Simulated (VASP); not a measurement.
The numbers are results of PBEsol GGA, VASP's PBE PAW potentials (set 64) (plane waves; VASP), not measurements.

The input files of a VASP run:

**INCAR**
```
NELM = 100   ! most electronic steps
LASPH = .TRUE.   ! aspherical one-centre terms
LREAL = .FALSE.
ISMEAR = 1   ! Methfessel-Paxton
ENCUT = 500   ! plane-wave cut-off (eV)
LWAVE = .FALSE.
LMAXMIX = 4   ! l cut-off of mixed one-centre charges
SYSTEM = TiS2
PSTRESS = 200
EDIFF = 1E-6   ! SCF stop (eV)
GGA = PS   ! PBEsol
SIGMA = 0.1
EDIFFG = -0.02   ! ionic stop
NSW = 40   ! most ionic steps
PREC = Accurate
ISIF = 3   ! ions, shape and volume
IBRION = 2   ! conjugate gradients
ALGO = Normal   ! blocked Davidson
LCHARG = .FALSE.
```

### POSCAR
```
TiS2
1
    1.6119583205    -2.7919944296     0.0000000000
    1.6119583205     2.7919944296     0.0000000000
    0.0000000000     0.0000000000     5.1774116352
Ti S
1 2
Direct
  0.0000000000   0.0000000000   0.0000000000
  0.3333330000   0.6666670000   0.2799020218
  0.6666670000   0.3333330000   0.7200979782
```

KPOINTS:
```
K-points
0
Gamma
  11 11 6
```

POTCAR, in this order: Ti_sv S (PBE.64 set). Program: vasp_std.

Question: What will the output report for the number of irreducible k-points (NKPTS), largest plane-wave count, number of space-group operations, FFT grid (NGX, NGY, NGZ)?

Answer: 
The number of irreducible k-points (NKPTS) is 84 and the largest plane-wave count is 1196. The number of space-group operations comes out as 12. The FFT grid (NGX, NGY, NGZ) comes out as 24 × 24 × 40.

The compound is TiS2 in the 1T layered structure. This run relaxes it under an external pressure of 20 GPa. Symmetry was kept, so distortions that lower it aren't found.
